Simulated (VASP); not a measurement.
A 78-atom supercell of Al₂O₃ (corundum) holds Al vacancy with a neighbouring O vacancy in charge state +1. It is relaxed twice: without spin polarisation (no moment on any site), and spin-polarised with the total moment held at 2 μB. Method: PBE GGA, VASP's PBE PAW potentials (set 64) (plane waves; VASP). Settings: PREC = Normal, LREAL = Auto, ISYM = 0, NELECT = 374.0, EDIFF = 1E-5, 400 eV cut-off, 1×1×1 Γ-centred mesh, Gaussian smearing of 0.050 eV, potentials Al O.

The cell is charged, with a uniform compensating background. The supercell is sampled at Γ alone, which is coarse: total energies, pressure and levels can be off, energies of defects by several tenths of an eV.

**Question.** Which spin state lies lower, and by how much?

**Answer.** The state with 2 μB lies lower, by 0.24 eV, than the one without spin polarisation. An open-shell singlet, with opposite spins on different sites, was not tried, so this is not the singlet–triplet splitting. Without spin polarisation, the highest filled and lowest empty levels lie only 0.05 eV apart, so the smearing fills them partly and the state is no clean closed shell. The defect holds two holes in oxygen states, which PBE tends to spread over too many atoms; a hybrid functional may localise them and change the difference.

The cell is a supercell with a defect, built from Al2O3 (corundum).
